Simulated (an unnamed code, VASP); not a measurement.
# ZnNi3B in two plane-wave programs

Wanted: the spread between two codes on one cell, functional and k mesh. The two relaxations start from unlike cells of this crystal (the structure described is the unnamed code's start), so only their ends are compared.

Main program and level: unnamed code; plane waves, with VASP 6.6.1 beside it; PBEsol.

### 1. The starting structure

It takes space group Pm-3m (No. 221, cubic). Conventional cell: a = 3.408 Å, b = 3.408 Å, c = 3.408 Å, α = 90.00°, β = 90.00°, γ = 90.00°. Zn has 12 Ni at 2.41 Å nearest. Nearest to Ni lie 2 B at 1.70 Å and 8 Ni at 2.41 Å and 4 Zn at 2.41 Å. Nearest to B lie 6 Ni at 1.70 Å. Farther neighbours are not listed.

Structure file:

```cif
data_structure
_symmetry_space_group_name_H-M 'P 1'
_symmetry_Int_Tables_number 1
_cell_length_a 3.4080
_cell_length_b 3.4080
_cell_length_c 3.4080
_cell_angle_alpha 90.000
_cell_angle_beta 90.000
_cell_angle_gamma 90.000
_cell_volume 39.58
loop_
_atom_site_label
_atom_site_type_symbol
_atom_site_fract_x
_atom_site_fract_y
_atom_site_fract_z
_atom_site_occupancy
Zn1 Zn 0.00000 0.00000 0.00000 1
Ni2 Ni 0.50000 0.50000 0.00000 1
Ni3 Ni 0.50000 0.00000 0.50000 1
Ni4 Ni 0.00000 0.50000 0.50000 1
B5 B 0.50000 0.50000 0.50000 1
```

### 2. The unnamed code: relaxation of cell and atoms, PBEsol

The unnamed code runs on its PAW soft_1 files.

The relaxed volume is the usual yardstick between codes: in a stiff, nearly cubic crystal its relative difference is about their pressure difference at one cell divided by the bulk modulus.

File input.yaml:

```yaml
crystal:
  lattice:
    - [3.408, 0.0, 0.0]
    - [0.0, 3.408, 0.0]
    - [0.0, 0.0, 3.408]
  atoms:
    - { symbol: Zn, position: [0.0, 0.0, 0.0] }
    - { symbol: Ni, position: [0.5, 0.5, 0.0], spin: 1.0 }
    - { symbol: Ni, position: [0.5, 0.0, 0.5], spin: 1.0 }
    - { symbol: Ni, position: [0.0, 0.5, 0.5], spin: 1.0 }
    - { symbol: B, position: [0.5, 0.5, 0.5] }
magnetization:
  spin_polarized: true
kpoints:
  mp_grid: { grid: [8, 8, 8] }
scf:
  occupations: { method: fermi_dirac, width: 0.05 }
hamiltonian:
  xc: pbesol
  pseudopotentials: { kind: paw, paw: { folder: soft_1 }, xc_functional: pbe }
relax:
  f_tol: 0.015
  max_steps: 70
  cell: {}
output:
  forces: true
  stress: true
```

Started as:

```sh
$ dft run input.yaml --threads 4 --pin off --max-ram 8192MiB --backend cpu --events-out ev --progress --plain --runs-dir out
```

Numbers of over 12 decimals in the logs are rounded to 6 here.

The log of the run:

```text
Engine: dft, x86_64-unknown-linux-gnu
Pseudopotentials: kind: paw
Pseudopotential: Zn, paw, valence charge 12, recommended cutoff 420 eV (normal), soft_1/Zn.paw
Pseudopotential: Ni, paw, valence charge 18, recommended cutoff 420 eV (normal), soft_1/Ni.paw
Pseudopotential: B, paw, valence charge 3, recommended cutoff 420 eV (normal), soft_1/B.paw
Functional definition: PBEsol
  exchange = pbesol_x
  correlation = pbesol_c
Crystal: 5 atoms, lattice volume = 39.582 Å³
Basis set: ecut = 420 eV, 751 PW (Γ), exchange–correlation on 48×48×48 points (8 copies of the dense FFT grid, shifted against one another)
Bands: 44, of which v1, the nominal top of the filled ones, is band 35 counted from 1 (34 counted from 0)
Symmetry: 48 space group operations
Space group: Pm-3m (ITA 221), of the structure as read, at distance tolerance 3.4e-5 Å
Magnetic group: BNS 221.92 (UNI 1594), of the structure as read, at distance tolerance 3.4e-5 Å
k-points: 35 of 512
Non-local potential: Zn, projectors of the file, l = 0: 2, l = 1: 2, l = 2: 3, l = 3: 1
Non-local potential: Ni, projectors of the file, l = 0: 3, l = 1: 2, l = 2: 3, l = 3: 1
Non-local potential: B, projectors of the file, l = 0: 2, l = 1: 2, l = 2: 1
PAW form: soft (Blöchl's): semilocal exchange-correlation on the pseudo side does not see the compensation charge
PAW frozen core: Zn, regenerated for the run's functional, and the local potential with it (the file was generated under x = pbe(κ = 0.804, μ = 0.219515), c = pbe(β = 0.066725))
PAW frozen core: Ni, regenerated for the run's functional, and the local potential with it (the file was generated under x = pbe(κ = 0.804, μ = 0.219515), c = pbe(β = 0.066725))
PAW frozen core: B, regenerated for the run's functional, and the local potential with it (the file was generated under x = pbe(κ = 0.804, μ = 0.219515), c = pbe(β = 0.066725))
PAW one-centre angular grid: Zn, 590 points (default); XC on 64 Gauss nodes
PAW one-centre angular grid: Ni, 590 points (default); XC on 64 Gauss nodes
PAW one-centre angular grid: B, 110 points (default); XC on 64 Gauss nodes
Initial density: superposition of atomic densities (chi_scale 0.1, normalization cell)
Starting moments: Σ|m| = 3 μB on 3 of 5 sites
Initial wavefunctions: pseudopotential atomic-orbital guess
Functional: x = pbesol(κ = 0.804, μ = 0.123457), c = pbesol(β = 0.046)
SCF iter   1: F=—  HF=-20844.244942 eV  |F-HF|=—  |Δ(HF+E_count)|=         —  Δρ=1.37e-1 (↑1.37e-1 ↓1.04e-1)  dr2=2.07e1  dr2_m=2.84e-1  M=1.993 μB ∫|m|=2.204 μB  β_m=0.30  ethr=3.10e-3  ⟨swp⟩=6.8  Hψ=13164  notcnv=0  defer=2
Mixer restart at iter 1: flushing history
preconditioner: auto → Kerker (q_TF=auto, 2.993 Å⁻¹)  [metal: Δε(μ)=0.042 eV  Ē_g=11.665 eV  σ=0.050 eV  W_gap=0.20  n_scr=18 (ndim 8)  ℏωp=39.6 eV  f_vac=0.000  D(μ)=2.55/eV (n_scr^D=26)]
spin=Collinear: Kerker preconditioning applied to the charge; magnetization (m = ρ↑ − ρ↓) channel mixes plain (no charge-response kernel on spin).
SCF iter   2: F=—  HF=-20840.537551 eV  |F-HF|=—  |Δ(HF+E_count)|=    3.71e0  Δρ=6.27e-2 (↑6.03e-2 ↓6.27e-2)  dr2=6.38e0  dr2_m=5.87e-1  M=1.538 μB ∫|m|=1.737 μB  β_m=0.37  ethr=3.10e-3  ⟨swp⟩=3.1  Hψ=6109  notcnv=0  defer=189
SCF iter   3: F=—  HF=-20843.059930 eV  |F-HF|=—  |Δ(HF+E_count)|=    2.52e0  Δρ=6.29e-2 (↑4.00e-2 ↓6.29e-2)  dr2=2.53e0  dr2_m=7.30e-1  M=1.076 μB ∫|m|=1.252 μB  β_m=0.44  ethr=3.10e-3  ⟨swp⟩=3.8  Hψ=5898  notcnv=0  defer=186
SCF iter   4: F=—  HF=-20845.421780 eV  |F-HF|=—  |Δ(HF+E_count)|=    2.36e0  Δρ=6.16e-2 (↑1.33e-2 ↓6.16e-2)  dr2=1.82e0  dr2_m=2.99e-1  M=0.702 μB ∫|m|=0.748 μB  β_m=0.62  ethr=3.10e-3  ⟨swp⟩=2.8  Hψ=3931  notcnv=0  defer=206
SCF iter   5: F=—  HF=-20845.838354 eV  |F-HF|=—  |Δ(HF+E_count)|=   4.17e-1  Δρ=3.01e-2 (↑3.01e-2 ↓1.98e-2)  dr2=3.22e-1  dr2_m=3.99e-2  M=0.175 μB ∫|m|=0.198 μB  β_m=0.53  ethr=2.64e-3  ⟨swp⟩=3.2  Hψ=5728  notcnv=0  defer=224
SCF iter   6: F=—  HF=-20845.739556 eV  |F-HF|=—  |Δ(HF+E_count)|=   9.88e-2  Δρ=1.82e-2 (↑1.82e-2 ↓7.98e-3)  dr2=9.92e-2  dr2_m=1.43e-2  M=0.085 μB ∫|m|=0.102 μB  β_m=0.76  ethr=4.67e-4  ⟨swp⟩=2.7  Hψ=5666  notcnv=0  defer=228
SCF iter   7: F=—  HF=-20845.818174 eV  |F-HF|=—  |Δ(HF+E_count)|=         —  Δρ=1.44e-2 (↑7.26e-3 ↓1.44e-2)  dr2=1.28e-1  dr2_m=5.82e-3  M=-0.013 μB ∫|m|=0.014 μB  β_m=0.76  ethr=1.44e-4  ⟨swp⟩=3.0  Hψ=5016  notcnv=0  defer=229
Mixer restart at iter 7: flushing history
SCF iter   8: F=—  HF=-20845.843215 eV  |F-HF|=—  |Δ(HF+E_count)|=   2.50e-2  Δρ=1.15e-2 (↑1.15e-2 ↓9.25e-3)  dr2=6.83e-2  dr2_m=6.62e-4  M=-0.005 μB ∫|m|=0.005 μB  β_m=0.60  ethr=1.44e-4  ⟨swp⟩=3.1  Hψ=6492  notcnv=0  defer=230
[...]
Crystal: 5 atoms, lattice volume = 53.249 Å³
[...]
preconditioner: auto → none  [metal: Δε(μ)=0.018 eV  Ē_g=10.092 eV  σ=0.050 eV  W_gap=0.09  n_scr=6 (ndim 8)  ℏωp=34.1 eV  f_vac=0.000  D(μ)=3.73/eV (n_scr^D=32)]
[...]
SCF iter   8: F=—  HF=-20849.349758 eV  |F-HF|=—  |Δ(HF+E_count)|=   7.78e-9  Δρ=2.35e-6 (↑2.32e-6 ↓2.35e-6)  dr2=8.22e-9  dr2_m=2.80e-13  M=0.000 μB ∫|m|=0.000 μB  β_m=0.87  ethr=1.00e-12  ⟨swp⟩=2.0  Hψ=4718  notcnv=0
[...]
Basis set: ecut = 420 eV, 1021 PW (Γ), exchange–correlation on 54×54×54 points (8 copies of the dense FFT grid, shifted against one another)
iter 1 solved again at ethr=6.09e-7 eV; its pass at ethr=3.10e-3 eV (dr2=4.20e-4 eV) is discarded
SCF iter   1: F=—  HF=-20849.350488 eV  |F-HF|=—  |Δ(HF+E_count)|=         —  Δρ=6.29e-5 (↑6.29e-5 ↓6.29e-5)  dr2=4.73e-7  dr2_m=1.30e-13  M=0.000 μB ∫|m|=0.000 μB  β_m=0.65  ethr=6.09e-7  ⟨swp⟩=3.0  Hψ=20074  notcnv=0
eigensolver tolerance schedule: the retry pair's looser diagonalisation over-reported the residual by 887.88 of it (diagonalisation noise at 0.21 of the residual, at the tolerance the schedule requests for it); recorded, not acted on — ethr = c·dr2/N_el stays at c = 1.0e-1
preconditioner: auto → none  [metal: Δε(μ)=0.018 eV  Ē_g=10.092 eV  σ=0.050 eV  W_gap=0.09  n_scr=6 (ndim 8)  ℏωp=34.1 eV  f_vac=0.000  D(μ)=3.74/eV (n_scr^D=32)]
SCF iter   2: F=—  HF=-20849.350491 eV  |F-HF|=—  |Δ(HF+E_count)|=   2.30e-6  Δρ=3.78e-5 (↑3.78e-5 ↓3.78e-5)  dr2=1.07e-6  dr2_m=2.33e-13  M=0.000 μB ∫|m|=0.000 μB  β_m=0.57  ethr=6.86e-10  ⟨swp⟩=2.5  Hψ=5863  notcnv=0
SCF iter   3: F=—  HF=-20849.350491 eV  |F-HF|=—  |Δ(HF+E_count)|=   2.72e-7  Δρ=1.97e-5 (↑1.97e-5 ↓1.97e-5)  dr2=3.89e-7  dr2_m=2.98e-14  M=0.000 μB ∫|m|=0.000 μB  β_m=0.48  ethr=6.86e-10  ⟨swp⟩=2.3  Hψ=5372  notcnv=0
SCF iter   4: F=—  HF=-20849.350491 eV  |F-HF|=—  |Δ(HF+E_count)|=   1.15e-7  Δρ=2.65e-6 (↑2.63e-6 ↓2.65e-6)  dr2=7.85e-9  dr2_m=2.99e-14  M=0.000 μB ∫|m|=0.000 μB  β_m=0.41  ethr=5.64e-10  ⟨swp⟩=2.0  Hψ=4628  notcnv=0
SCF iter   5: F=—  HF=-20849.350491 eV  |F-HF|=—  |Δ(HF+E_count)|=  4.55e-10  Δρ=1.40e-6 (↑1.40e-6 ↓1.39e-6)  dr2=8.64e-10  dr2_m=9.12e-15  M=0.000 μB ∫|m|=0.000 μB  β_m=0.43  ethr=1.14e-11  ⟨swp⟩=2.0  Hψ=4610  notcnv=0
SCF iter   6: F=—  HF=-20849.350491 eV  |F-HF|=—  |Δ(HF+E_count)|=   8.41e-8  Δρ=4.92e-7 (↑4.91e-7 ↓4.92e-7)  dr2=8.14e-11  dr2_m=8.09e-15  M=0.000 μB ∫|m|=0.000 μB  β_m=0.47  ethr=1.25e-12  ⟨swp⟩=2.0  Hψ=4644  notcnv=0
SCF iter   7: F=-20849.350491 eV  HF=-20849.350491 eV  |F-HF|=1.09e-11  |Δ(HF+E_count)|=  1.64e-10  Δρ=1.10e-7 (↑1.10e-7 ↓1.08e-7)  dr2=1.43e-11  dr2_m=6.83e-16  M=0.000 μB ∫|m|=0.000 μB  ethr=1.00e-12  ⟨swp⟩=3.2  Hψ=11153  notcnv=0
the starting moments were not kept: the SCF closed with an absolute magnetisation of 5.5e-8 μB, where they sum to 3 μB in size (3 sites). That is at most 0.1 of that sum. Measured as dr2_m measures the in/out step, that magnetisation stands 2.4e-15 eV from none, at or under the dr2_threshold of 5.0e-11 eV: it is no larger than a step whose dr2_m would equal this threshold.
SCF 11 converged in 7 iterations: F = -20849.350491 eV  dr2 = 1.43e-11
relax step  11: F+E_penalty+E_count = -20849.35049078 eV  Δ(F+E_penalty+E_count) = -7.331e-4 eV  max|allowed force component| = 1.466e-29 eV/Å  Δτ_max = 0.0000 Å  P = -0.025 GPa  Ω = 53.249 Å³  stress off target by 2.46e-2 GPa  SCF on the basis re-selected at this cell (its energy is not comparable with the rows above)  (7 SCF iters)
basis re-selected at this cell: Δ(F+E_penalty+E_count) = -7.331e-4 eV, ΔP = -0.027 GPa vs the last step (what re-selecting the basis moved, of the pressure what is left beyond the Pulay correction that the steps carried, after the strain that the cell walked since its last selection, with what the two solves' SCF thresholds leave and, on support functions, any second-order correction that the steps lacked; it is no measure of the basis error at this ecutwfc). The dense FFT grid was sized anew with the basis: this SCF ran on 27×27×27 points, the steps before it on 25×25×25, so part of this shift can come from that change (see relax.cell in the input reference). [rest of the remark cut]
SCF converged after 7 iterations
Magnetization: 0.0000 μB (34.5000 up, 34.5000 down)
Absolute magnetization: 0.0000 μB (∫|ρ↑−ρ↓|, with the PAW one-centre terms)
Spin contamination: 0.0000 ħ² per cell (⟨S²⟩ above its minimum at these occupations)
Per-site moments (μB) at R_I (Å): [(4.848186705923344e-10, 1.097349), (1.5736673303841507e-8, 0.775943), (1.5736672974065365e-8, 0.775943), (1.57366732048695e-8, 0.775943), (-6.86598575751593e-10, 0.775943)]
Free energy (F): -20849.350491 eV
Harris-Foulkes:  -20849.350491 eV  (|F-HF|=1.09e-11)
Internal energy: -20849.320137 eV  (E = F + TS)
E sigma→0 (E₀):  -20849.335314 eV
Entropy (-TS):   -0.030353 eV (-6.071 meV/atom)
Fermi energy:    15.220540 eV
--- Per-component energies (eV) ---
  E_band       = -889.472830
  E_kinetic    = 1223.895804
  E_local      = -10977.969866  (includes V_loc(G=0)·N_el)
  E_nonlocal   = 481.859342
  E_hartree    = 5562.497118
  E_xc         = -449.112669
  E_vxc        = -528.913589  (∫ρ·V_xc dr)
  E_paw        = -6801.328723  (= ΣΔE_a)
  E_vpaw       = -2213.341247  (= ΣTr[D̂ρ^β])
  E_aug_tail   = 0.002048  (compensation charges beyond the density's cutoff)
  E_ewald      = -9890.567125
  E_core_change = 1.403934  (= ΣΔE_core)
  E_smearing   = -0.030353  (= −TS)
  E_closure    = 0.000000  (closes the sum)
  Σ components = -20849.350491   (vs F -20849.350491, Δ=0.00e0)
--- Forces (eV/Å), atoms counted from 1 ---
  atom   1  Zn     0.00000000     0.00000000    -0.00000000
  atom   2  Ni    -0.00000000     0.00000000    -0.00000000
  atom   3  Ni    -0.00000000     0.00000000    -0.00000000
  atom   4  Ni     0.00000000    -0.00000000     0.00000000
  atom   5  B      0.00000000     0.00000000    -0.00000000
  max |Σ_I F_I| component: 1.26e-29 eV/Å
--- Stress (GPa, compression-positive) ---
       -0.024559       0.000000       0.000000
        0.000000      -0.024559       0.000000
        0.000000       0.000000      -0.024559
  P = ⅓ Tr σ = -0.0246 GPa (-0.246 kbar)
--- Relaxed structure (9 steps of the walk, 9 accepted, 2 SCFs on fresh bases) ---
  F+E_penalty+E_count = -20849.35049078 eV   max|allowed force component| = 1.466e-29 eV/Å   (the final SCF, on the basis selected at the relaxed cell)
  cell:  # Å, volume = 53.2485 Å³
    - [3.762147, 0, 0]
    - [0, 3.762147, 0]
    - [0, 0.0, 3.762147]
  atoms:
    - { symbol: Zn, position: [0, 0, 0] }
    - { symbol: Ni, position: [0.5, 0.5, 0] }
    - { symbol: Ni, position: [0.5, 0, 0.5] }
    - { symbol: Ni, position: [0, 0.5, 0.5] }
    - { symbol: B, position: [0.5, 0.5, 0.5] }
```

Run time: 32 s. Hardware: 4 threads of Intel Xeon at 2.60GHz (Ice Lake), shared host; peak memory 0.52 GiB.

[end of part 1 of 2]

[Lines on the potential files, build, host, timing and source positions are cut from VASP's logs without a mark.]

[Logs are printed without paths, hosts, clocks, repeated set-up lines and the standing remarks that a program may print on its own settings, such as how far it seeks lower states.]

[Hosts, paths, dates, database ids (printed as entryN), source tags and the programs' standing remarks are cut or masked in the printed files.]

[VASP runs that did not converge can be left out without a line of their own.]
